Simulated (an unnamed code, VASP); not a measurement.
# Be9Al16S9N16 (BeS(110)/AlN(11-20) interface) in two plane-wave programs, part 2 of 2

One calculation is typed for both programs; each brings its own data sets and cutoff. How far apart do they land? The cell is taken from a series of runs on this material, whose earlier steps may have relaxed, scaled, displaced or heated it; both programs get it as it stands.

VASP 6.6.1 and the unnamed code.

So far. Step 2 (VASP: single point, PBEsol): The run ends at a pressure of -1.08 GPa, with forces up to 2.6 eV/Å.

### 3. The unnamed code: single point, PBEsol

Level of this step: the unnamed code beside VASP: Kohn-Sham DFT, plane waves, PBEsol (unnamed code).

The unnamed code runs on its default PAW (the set named soft_2) files.

The same cell, functional, mesh and smearing now go to the unnamed code, which takes its cutoff from its data sets.

The input, input.yaml:

```yaml
crystal:
  lattice:
    - [14.1838, 0.0, 0.0]
    - [0.83434, 14.15924, 0.0]
    - [0.0, 0.0, 13.88411]
  atoms:
    - { symbol: Be, position: [0.41487, 0.9147, 0.00298] }
    - { symbol: S, position: [0.68752, 0.81175, 0.99953] }
    - { symbol: Be, position: [0.6268, 0.87268, 0.12403] }
    - { symbol: S, position: [0.47908, 0.85573, 0.12262] }
    - { symbol: Be, position: [0.41705, 0.91613, 0.24849] }
    - { symbol: S, position: [0.68644, 0.81248, 0.24684] }
    - { symbol: Be, position: [0.83468, 0.83397, 0.9982] }
    - { symbol: S, position: [0.10385, 0.73005, 0.99984] }
    - { symbol: Be, position: [0.0437, 0.79171, 0.125] }
    - { symbol: S, position: [0.89833, 0.77116, 0.12156] }
    - { symbol: Be, position: [0.83322, 0.83024, 0.24739] }
    - { symbol: S, position: [0.10267, 0.72927, 0.24901] }
    - { symbol: Be, position: [0.25024, 0.74919, 0.00018] }
    - { symbol: S, position: [0.52384, 0.64451, 0.00165] }
    - { symbol: Be, position: [0.45934, 0.70847, 0.12123] }
    - { symbol: S, position: [0.31276, 0.68854, 0.12211] }
    - { symbol: Be, position: [0.24959, 0.74811, 0.24674] }
    - { symbol: S, position: [0.52082, 0.64592, 0.24587] }
    - { symbol: Be, position: [0.66653, 0.66803, 0.00093] }
    - { symbol: S, position: [0.93946, 0.56157, 0.99789] }
    - { symbol: Be, position: [0.87249, 0.62689, 0.12533] }
    - { symbol: S, position: [0.72949, 0.60462, 0.12352] }
    - { symbol: Be, position: [0.6679, 0.66581, 0.24538] }
    - { symbol: S, position: [0.93723, 0.56076, 0.24729] }
    - { symbol: Be, position: [0.08423, 0.58129, 0.00014] }
    - { symbol: S, position: [0.3553, 0.47657, 0.99985] }
    - { symbol: Be, position: [0.29303, 0.5403, 0.12703] }
    - { symbol: S, position: [0.14585, 0.51969, 0.12431] }
    - { symbol: Be, position: [0.08218, 0.58224, 0.24847] }
    - { symbol: S, position: [0.35467, 0.4789, 0.24702] }
    - { symbol: Be, position: [0.50191, 0.497, 0.00132] }
    - { symbol: S, position: [0.7722, 0.39598, 0.0009] }
    - { symbol: Be, position: [0.70887, 0.45752, 0.12508] }
    - { symbol: S, position: [0.56412, 0.43863, 0.12222] }
    - { symbol: Be, position: [0.50128, 0.49646, 0.24797] }
    - { symbol: S, position: [0.77312, 0.39506, 0.24962] }
    - { symbol: Be, position: [0.91792, 0.41675, 0.00161] }
    - { symbol: S, position: [0.18808, 0.31227, 0.00224] }
    - { symbol: Be, position: [0.12728, 0.37196, 0.12317] }
    - { symbol: S, position: [0.97969, 0.3539, 0.12342] }
    - { symbol: Be, position: [0.91516, 0.41573, 0.24738] }
    - { symbol: S, position: [0.18908, 0.31324, 0.24789] }
    - { symbol: Be, position: [0.33386, 0.33502, 0.99916] }
    - { symbol: S, position: [0.60666, 0.2296, 0.00189] }
    - { symbol: Be, position: [0.5398, 0.29136, 0.12312] }
    - { symbol: S, position: [0.39676, 0.26957, 0.12453] }
    - { symbol: Be, position: [0.33501, 0.33081, 0.24811] }
    - { symbol: S, position: [0.60523, 0.22813, 0.25058] }
    - { symbol: Be, position: [0.75087, 0.24942, 0.0008] }
    - { symbol: S, position: [0.0179, 0.14273, 0.00111] }
    - { symbol: Be, position: [0.95656, 0.20837, 0.12411] }
    - { symbol: S, position: [0.81184, 0.18689, 0.1256] }
    - { symbol: Be, position: [0.75136, 0.25087, 0.24836] }
    - { symbol: S, position: [0.02322, 0.14624, 0.24744] }
    - { symbol: Be, position: [0.16664, 0.16525, 0.99953] }
    - { symbol: S, position: [0.4388, 0.06118, 0.9999] }
    - { symbol: Be, position: [0.37646, 0.12687, 0.12177] }
    - { symbol: S, position: [0.22916, 0.10418, 0.12215] }
    - { symbol: Be, position: [0.1665, 0.16603, 0.24897] }
    - { symbol: S, position: [0.43647, 0.06302, 0.24753] }
    - { symbol: Be, position: [0.5847, 0.08237, 0.99897] }
    - { symbol: S, position: [0.8521, 0.97867, 0.99845] }
    - { symbol: Be, position: [0.79103, 0.04081, 0.12402] }
    - { symbol: S, position: [0.64792, 0.01789, 0.12377] }
    - { symbol: Be, position: [0.58422, 0.08172, 0.2494] }
    - { symbol: S, position: [0.85387, 0.9778, 0.24701] }
    - { symbol: Be, position: [0.00255, 0.00197, 0.00066] }
    - { symbol: S, position: [0.27187, 0.89572, 0.99864] }
    - { symbol: Be, position: [0.20791, 0.95767, 0.12333] }
    - { symbol: S, position: [0.06283, 0.93888, 0.12266] }
    - { symbol: Be, position: [0.00274, 0.00145, 0.24605] }
    - { symbol: S, position: [0.27055, 0.89345, 0.24932] }
    - { symbol: Al, position: [0.29947, 0.73905, 0.44977] }
    - { symbol: "N", position: [0.43611, 0.43583, 0.45339] }
    - { symbol: Al, position: [0.34196, 0.53013, 0.44847] }
    - { symbol: "N", position: [0.39314, 0.64607, 0.44966] }
    - { symbol: Al, position: [0.17264, 0.61536, 0.56774] }
    - { symbol: "N", position: [0.30979, 0.31313, 0.56788] }
    - { symbol: Al, position: [0.21639, 0.40597, 0.56692] }
    - { symbol: "N", position: [0.26698, 0.51956, 0.56599] }
    - { symbol: Al, position: [0.29935, 0.73886, 0.68295] }
    - { symbol: "N", position: [0.43409, 0.43644, 0.68146] }
    - { symbol: Al, position: [0.33954, 0.53176, 0.68341] }
    - { symbol: "N", position: [0.39289, 0.64568, 0.68106] }
    - { symbol: Al, position: [0.17252, 0.61494, 0.79619] }
    - { symbol: "N", position: [0.31048, 0.31118, 0.79696] }
    - { symbol: Al, position: [0.21567, 0.40537, 0.79351] }
    - { symbol: "N", position: [0.2683, 0.51746, 0.79465] }
    - { symbol: Al, position: [0.7966, 0.74116, 0.45247] }
    - { symbol: "N", position: [0.93654, 0.43759, 0.44996] }
    - { symbol: Al, position: [0.84031, 0.53244, 0.45195] }
    - { symbol: "N", position: [0.89025, 0.64362, 0.45079] }
    - { symbol: Al, position: [0.67445, 0.61584, 0.56726] }
    - { symbol: "N", position: [0.80999, 0.31088, 0.56805] }
    - { symbol: Al, position: [0.71726, 0.40731, 0.5665] }
    - { symbol: "N", position: [0.76887, 0.52094, 0.56718] }
    - { symbol: Al, position: [0.80078, 0.7392, 0.68268] }
    - { symbol: "N", position: [0.93641, 0.43719, 0.68337] }
    - { symbol: Al, position: [0.83843, 0.53128, 0.6837] }
    - { symbol: "N", position: [0.89208, 0.6435, 0.68174] }
    - { symbol: Al, position: [0.67361, 0.6149, 0.79694] }
    - { symbol: "N", position: [0.81026, 0.31153, 0.79574] }
    - { symbol: Al, position: [0.71491, 0.4084, 0.79742] }
    - { symbol: "N", position: [0.76751, 0.51819, 0.79434] }
    - { symbol: Al, position: [0.04711, 0.48983, 0.45286] }
    - { symbol: "N", position: [0.18613, 0.18404, 0.45227] }
    - { symbol: Al, position: [0.09077, 0.28287, 0.45084] }
    - { symbol: "N", position: [0.14182, 0.39425, 0.45167] }
    - { symbol: Al, position: [0.9251, 0.36269, 0.56519] }
    - { symbol: "N", position: [0.05929, 0.06127, 0.56809] }
    - { symbol: Al, position: [0.96775, 0.15563, 0.56848] }
    - { symbol: "N", position: [0.01762, 0.26986, 0.5654] }
    - { symbol: Al, position: [0.04801, 0.4905, 0.68188] }
    - { symbol: "N", position: [0.18454, 0.18561, 0.68033] }
    - { symbol: Al, position: [0.0912, 0.28016, 0.68072] }
    - { symbol: "N", position: [0.14494, 0.39643, 0.6818] }
    - { symbol: Al, position: [0.92315, 0.36622, 0.79644] }
    - { symbol: "N", position: [0.05898, 0.06071, 0.79797] }
    - { symbol: Al, position: [0.96388, 0.15542, 0.798] }
    - { symbol: "N", position: [0.01997, 0.26998, 0.79666] }
    - { symbol: Al, position: [0.29723, 0.24067, 0.44913] }
    - { symbol: "N", position: [0.43465, 0.93694, 0.45366] }
    - { symbol: Al, position: [0.33905, 0.0329, 0.4546] }
    - { symbol: "N", position: [0.39407, 0.14667, 0.45109] }
    - { symbol: Al, position: [0.17213, 0.11246, 0.56688] }
    - { symbol: "N", position: [0.31096, 0.8092, 0.56771] }
    - { symbol: Al, position: [0.21365, 0.90777, 0.56891] }
    - { symbol: "N", position: [0.26873, 0.02005, 0.56719] }
    - { symbol: Al, position: [0.29842, 0.24014, 0.6829] }
    - { symbol: "N", position: [0.43773, 0.93679, 0.68113] }
    - { symbol: Al, position: [0.34257, 0.03243, 0.67999] }
    - { symbol: "N", position: [0.39418, 0.14289, 0.68253] }
    - { symbol: Al, position: [0.17398, 0.11196, 0.79418] }
    - { symbol: "N", position: [0.31091, 0.81015, 0.79728] }
    - { symbol: Al, position: [0.21546, 0.90781, 0.79764] }
    - { symbol: "N", position: [0.26874, 0.01728, 0.79577] }
    - { symbol: Al, position: [0.54861, 0.492, 0.45189] }
    - { symbol: "N", position: [0.6842, 0.19107, 0.45035] }
    - { symbol: Al, position: [0.58829, 0.2813, 0.45372] }
    - { symbol: "N", position: [0.64514, 0.39544, 0.45325] }
    - { symbol: Al, position: [0.41972, 0.36359, 0.56668] }
    - { symbol: "N", position: [0.56167, 0.06131, 0.56676] }
    - { symbol: Al, position: [0.46543, 0.15681, 0.56819] }
    - { symbol: "N", position: [0.51783, 0.26934, 0.56673] }
    - { symbol: Al, position: [0.54699, 0.4893, 0.68106] }
    - { symbol: "N", position: [0.68633, 0.18573, 0.68244] }
    - { symbol: Al, position: [0.59232, 0.28199, 0.68048] }
    - { symbol: "N", position: [0.64269, 0.39529, 0.68293] }
    - { symbol: Al, position: [0.42113, 0.36467, 0.79856] }
    - { symbol: "N", position: [0.56012, 0.0624, 0.79716] }
    - { symbol: Al, position: [0.4645, 0.15732, 0.79799] }
    - { symbol: "N", position: [0.51725, 0.26914, 0.79814] }
    - { symbol: Al, position: [0.79658, 0.2375, 0.45061] }
    - { symbol: "N", position: [0.93543, 0.93602, 0.44999] }
    - { symbol: Al, position: [0.84086, 0.03193, 0.45191] }
    - { symbol: "N", position: [0.89454, 0.14412, 0.44828] }
    - { symbol: Al, position: [0.67255, 0.11424, 0.56807] }
    - { symbol: "N", position: [0.80976, 0.81072, 0.56704] }
    - { symbol: Al, position: [0.71385, 0.91029, 0.56874] }
    - { symbol: "N", position: [0.76851, 0.02017, 0.56813] }
    - { symbol: Al, position: [0.79829, 0.24071, 0.68208] }
    - { symbol: "N", position: [0.9346, 0.93397, 0.68223] }
    - { symbol: Al, position: [0.83936, 0.03188, 0.68164] }
    - { symbol: "N", position: [0.89354, 0.14375, 0.68405] }
    - { symbol: Al, position: [0.67528, 0.11467, 0.79642] }
    - { symbol: "N", position: [0.81095, 0.80971, 0.79468] }
    - { symbol: Al, position: [0.71196, 0.90603, 0.79576] }
    - { symbol: "N", position: [0.76921, 0.02097, 0.79937] }
    - { symbol: Al, position: [0.04516, 0.99005, 0.45013] }
    - { symbol: "N", position: [0.1867, 0.68844, 0.45061] }
    - { symbol: Al, position: [0.08832, 0.78198, 0.44925] }
    - { symbol: "N", position: [0.14373, 0.89438, 0.45201] }
    - { symbol: Al, position: [0.92157, 0.8632, 0.56501] }
    - { symbol: "N", position: [0.06224, 0.56272, 0.56571] }
    - { symbol: Al, position: [0.96501, 0.65623, 0.56432] }
    - { symbol: "N", position: [0.01833, 0.77027, 0.56501] }
    - { symbol: Al, position: [0.0481, 0.98856, 0.6824] }
    - { symbol: "N", position: [0.18576, 0.68596, 0.6803] }
    - { symbol: Al, position: [0.08888, 0.78135, 0.68227] }
    - { symbol: "N", position: [0.14397, 0.89506, 0.68236] }
    - { symbol: Al, position: [0.92564, 0.86407, 0.79787] }
    - { symbol: "N", position: [0.05565, 0.56038, 0.79671] }
    - { symbol: Al, position: [0.96507, 0.65575, 0.7981] }
    - { symbol: "N", position: [0.01984, 0.77012, 0.79735] }
    - { symbol: Al, position: [0.54688, 0.99052, 0.4524] }
    - { symbol: "N", position: [0.68393, 0.68791, 0.45128] }
    - { symbol: Al, position: [0.5901, 0.78304, 0.45519] }
    - { symbol: "N", position: [0.64668, 0.89472, 0.45351] }
    - { symbol: Al, position: [0.42336, 0.86488, 0.56888] }
    - { symbol: "N", position: [0.55928, 0.56073, 0.56752] }
    - { symbol: Al, position: [0.46415, 0.65793, 0.56507] }
    - { symbol: "N", position: [0.51844, 0.76843, 0.56604] }
    - { symbol: Al, position: [0.54617, 0.99128, 0.68276] }
    - { symbol: "N", position: [0.68369, 0.68832, 0.68242] }
    - { symbol: Al, position: [0.58884, 0.78188, 0.68238] }
    - { symbol: "N", position: [0.64219, 0.89525, 0.68323] }
    - { symbol: Al, position: [0.42265, 0.86614, 0.79711] }
    - { symbol: "N", position: [0.55811, 0.56141, 0.79728] }
    - { symbol: Al, position: [0.46636, 0.65793, 0.79812] }
    - { symbol: "N", position: [0.51906, 0.76917, 0.79803] }
kpoints:
  mp_grid: { grid: [1, 1, 1] }
hamiltonian:
  xc: pbesol
scf:
  occupations: { method: fermi_dirac, width: 0.025 }
output:
  forces: true
```

Run with:

```sh
$ dft run input.yaml --threads 4 --pin off --max-ram 15872MiB --backend cpu --events-out ev --progress --plain --runs-dir out
```

Numbers of over 12 decimals in the logs are rounded to 6 here.

Output:

```text
Engine: dft, aarch64-unknown-linux-gnu
Pseudopotentials: kind: paw
Pseudopotential: Be, paw, valence charge 2, recommended cutoff 420 eV (normal), Be.paw
Pseudopotential: S, paw, valence charge 6, recommended cutoff 420 eV (normal), S.paw
Pseudopotential: Al, paw, valence charge 3, recommended cutoff 420 eV (normal), Al.paw
Pseudopotential: N, paw, valence charge 5, recommended cutoff 420 eV (normal), N.paw
Functional definition: PBEsol
  exchange = pbesol_x
  correlation = pbesol_c
Crystal: 200 atoms, lattice volume = 2788.371 Å³
Basis set: ecut = 420 eV, 54493 PW (Γ), exchange–correlation on 192×192×192 points (8 copies of the dense FFT grid, shifted against one another)
Bands: 600, of which v1, the nominal top of the filled ones, is band 400 counted from 1 (399 counted from 0)
Symmetry: 1 space group operations
Space group: P1 (ITA 1), of the structure as read, at distance tolerance 1.4e-4 Å
k-points: 1
Non-local potential: Be, projectors of the file, l = 0: 2, l = 1: 2, l = 2: 1
Non-local potential: S, projectors of the file, l = 0: 2, l = 1: 2, l = 2: 2
Non-local potential: Al, projectors of the file, l = 0: 2, l = 1: 2, l = 2: 1
Non-local potential: N, projectors of the file, l = 0: 2, l = 1: 2, l = 2: 1
PAW form: soft (Blöchl's): semilocal exchange-correlation on the pseudo side does not see the compensation charge
PAW frozen core: Be, regenerated for the run's functional, and the local potential with it (the file was generated under x = pbe(κ = 0.804, μ = 0.219515), c = pbe(β = 0.066725))
PAW frozen core: S, regenerated for the run's functional, and the local potential with it (the file was generated under x = pbe(κ = 0.804, μ = 0.219515), c = pbe(β = 0.066725))
PAW frozen core: Al, regenerated for the run's functional, and the local potential with it (the file was generated under x = pbe(κ = 0.804, μ = 0.219515), c = pbe(β = 0.066725))
PAW frozen core: N, regenerated for the run's functional, and the local potential with it (the file was generated under x = pbe(κ = 0.804, μ = 0.219515), c = pbe(β = 0.066725))
PAW one-centre angular grid: Be, 110 points (default); XC on 64 Gauss nodes
PAW one-centre angular grid: S, 110 points (default); XC on 64 Gauss nodes
PAW one-centre angular grid: Al, 110 points (default); XC on 64 Gauss nodes
PAW one-centre angular grid: N, 110 points (default); XC on 64 Gauss nodes
Initial density: superposition of atomic densities (neutral atoms: chi_scale 0, normalization atom), corrected by the library's trained network
Initial wavefunctions: pseudopotential atomic-orbital guess
Functional: x = pbesol(κ = 0.804, μ = 0.123457), c = pbesol(β = 0.046)
SCF iter   1: F=—  HF=-93065.051907 eV  |F-HF|=—  |Δ(HF+E_count)|=         —  Δρ=7.86e-3  dr2=2.41e0  ethr=1.77e-3  ⟨swp⟩=6.0  Hψ=2745  notcnv=0  defer=145
preconditioner: auto → Resta (q_TF=auto, 2.216 Å⁻¹)  ε∞=4.4  [insulator: Δε(μ)=0.954 eV  Ē_g=10.813 eV  σ=0.025 eV  W_gap=1.00  n_scr=484 (ndim 8)  ℏωp=19.9 eV  f_vac=0.005  D(μ)=0.00/eV (n_scr^D=0)  ε∞_Penn≈4.4]
SCF iter   2: F=—  HF=-93064.508406 eV  |F-HF|=—  |Δ(HF+E_count)|=   5.44e-1  Δρ=3.03e-3  dr2=5.29e-1  ethr=3.01e-4  ⟨swp⟩=3.0  Hψ=1057  notcnv=0  defer=187
SCF iter   3: F=—  HF=-93064.394247 eV  |F-HF|=—  |Δ(HF+E_count)|=   1.14e-1  Δρ=8.29e-4  dr2=5.44e-2  ethr=6.61e-5  ⟨swp⟩=3.0  Hψ=815  notcnv=0  defer=52
automatic band count: iteration 3 solves 464 bands in place of 600: the levels show a gap, and the empty bands left out lie too high to hold charge; the band table lists the bands solved (type scf.n_extra_bands for more)
SCF iter   4: F=—  HF=-93064.384184 eV  |F-HF|=—  |Δ(HF+E_count)|=   1.01e-2  Δρ=2.71e-4  dr2=3.45e-3  ethr=6.80e-6  ⟨swp⟩=2.0  Hψ=584  notcnv=0  defer=52
SCF iter   5: F=—  HF=-93064.383713 eV  |F-HF|=—  |Δ(HF+E_count)|=   4.71e-4  Δρ=7.43e-5  dr2=3.12e-4  ethr=4.31e-7  ⟨swp⟩=2.0  Hψ=749  notcnv=0  defer=52
SCF iter   6: F=—  HF=-93064.383691 eV  |F-HF|=—  |Δ(HF+E_count)|=   2.17e-5  Δρ=2.21e-5  dr2=2.26e-5  ethr=3.90e-8  ⟨swp⟩=2.0  Hψ=670  notcnv=0  defer=52
SCF iter   7: F=—  HF=-93064.388418 eV  |F-HF|=—  |Δ(HF+E_count)|=   4.73e-3  Δρ=6.90e-6  dr2=2.03e-6  ethr=2.82e-9  ⟨swp⟩=2.0  Hψ=864  notcnv=0  defer=52
SCF iter   8: F=—  HF=-93064.388419 eV  |F-HF|=—  |Δ(HF+E_count)|=   3.65e-7  Δρ=1.96e-6  dr2=1.46e-7  ethr=2.54e-10  ⟨swp⟩=2.0  Hψ=789  notcnv=0  defer=52
SCF iter   9: F=-93064.388419 eV  HF=-93064.388419 eV  |F-HF|=6.34e-9  |Δ(HF+E_count)|=   3.50e-8  Δρ=7.75e-7  dr2=1.92e-8  ethr=1.25e-11  ⟨swp⟩=3.0  Hψ=1268  notcnv=0
SCF 1 converged in 9 iterations: F = -93064.388419 eV  dr2 = 1.92e-8
  greatest PAW one-centre occupation: 0.849 electrons in one spin orbital (limit 2), on the S atom at site 5 (counted from 0), in its partial waves of l = 0
SCF converged after 9 iterations
Free energy (F): -93064.388419 eV
[...]
atom  36  S      0.45063660    -0.49963132     0.85219338
  atom  37  Be    -0.91266333     1.04599253     1.29930090
  atom  38  S      0.55782683    -0.55803958    -1.33480597
  atom  39  Be     0.10042767     0.01373539     0.10342431
  atom  40  S      0.48195095    -0.55341120     0.10630618
  atom  41  Be    -0.53959155     1.02193200    -0.44651424
  atom  42  S      0.66198348    -1.10749681     0.73426713
  atom  43  Be    -1.10492391     0.45519816     0.73640084
  atom  44  S      0.76542770    -0.99295015    -0.84631389
  atom  45  Be     0.76600813    -0.36038736     0.33285309
  atom  46  S      0.27730100    -0.12094817    -0.14238566
  atom  47  Be    -0.86635102     1.25506030    -1.30469536
  atom  48  S     -0.00778901    -0.19287551     0.47519417
  atom  49  Be    -0.76208193     1.19767112     0.93054167
  atom  50  S      0.50716519     0.12255871    -0.71595639
  atom  51  Be     0.38442659    -0.36368003    -0.03397298
  atom  52  S      0.48691555    -0.44488963    -0.07122271
  atom  53  Be    -1.23225901     0.70137915    -1.13115738
  atom  54  S      0.58806731    -0.57004541     0.98527852
  atom  55  Be    -1.07376057     1.13972915     1.44038892
  atom  56  S      0.44888326    -0.26454802    -1.04414100
  atom  57  Be     0.16516642    -0.70613259     0.04627848
  atom  58  S      0.52412763    -0.46790051     0.14980782
  atom  59  Be    -0.63196782     1.07362448    -0.56848286
[...]
atom 193  Al     1.83122411     0.97639838     0.53626639
  atom 194  N      0.19935691    -0.90576621     0.36675420
  atom 195  Al    -0.85797979    -0.26530886     0.45830604
  atom 196  N      0.44958297     0.48321776     0.10751040
  atom 197  Al     0.46571808    -1.14766476    -1.67737547
  atom 198  N     -0.11511585    -0.64047852     0.16642979
  atom 199  Al     0.15403238    -0.43535848    -0.69486312
  atom 200  N     -0.09408877     1.85647996    -0.11249120
  max |Σ_I F_I| component: 1.05e-4 eV/Å
```

Wall time 48 s (4 threads of Arm Neoverse V1, shared host); peak memory 4.2 GiB.

In the SCF lines HF is the Harris–Foulkes energy and dr2 the Hartree energy of the density residual, in eV; the loop may stop once dr2 is under the threshold and the program's other checks hold. Hψ counts applications of the Hamiltonian.

### 4. Comparison

Known differences besides the potentials themselves: the cutoff is 420 eV in the unnamed code and 520 eV in VASP (PREC = Accurate, projectors in real space); the unnamed code makes its cores anew for this functional, VASP keeps those of its PBE data sets; VASP leaves aspherical gradient terms in its spheres out (LASPH is not set), the unnamed code keeps them. Total energies have different zeros and are not compared.

Compared:

```
              quantity  unnamed  VASP  difference
gap on the k mesh (eV)   0.749  0.743      +0.006
```

Forces on 10 of the 200 atoms, those with the largest forces and the largest differences (eV/Å; atoms numbered as in POSCAR):

```
 atom         unnamed x, y, z            VASP x, y, z
 Al92  -2.077, -0.122, -0.875  -2.094, -0.123, -0.875
Al105    0.523, -1.212, 1.875    0.526, -1.198, 1.868
Al107    2.176, 1.457, -0.138    2.196, 1.470, -0.135
Al111   1.137, -0.418, -1.880   1.152, -0.396, -1.877
Al113    1.269, -0.154, 2.161    1.295, -0.133, 2.161
Al121    1.374, -0.747, 2.029    1.398, -0.722, 2.032
 N139  -1.140, -1.871, -0.646  -1.160, -1.894, -0.642
 N145  -1.540, -0.793, -0.350  -1.566, -0.819, -0.354
 N169   -0.938, -1.705, 0.543   -0.962, -1.741, 0.546
 N177   -1.276, -0.581, 0.144   -1.302, -0.610, 0.146
```

The forces differ by 12 meV/Å r.m.s., which is 1.5 % of the r.m.s. force of 0.81 eV/Å (both taken over all components). A gap on the mesh is an upper bound, since the band edges may lie between its points.

### 5. Outcome

```yaml
r_m_s_force_difference_single_point_pbesol: 1.5 % of the r.m.s. force
```

In words: The r.m.s. force difference is 1.5 % of the r.m.s. force (single point, PBEsol), within the 3 % picked in this series as the mark of a large difference. Such differences can come from data sets, numerical settings and the points named under the comparisons, not from the functional's error against experiment.

[Lines on the potential files, build, host, timing and source positions are cut from VASP's logs without a mark.]

[Logs are printed without paths, hosts, clocks, repeated set-up lines and the standing remarks that a program may print on its own settings, such as how far it seeks lower states.]

[Hosts, paths, dates, database ids (printed as entryN), source tags and the programs' standing remarks are cut or masked in the printed files.]
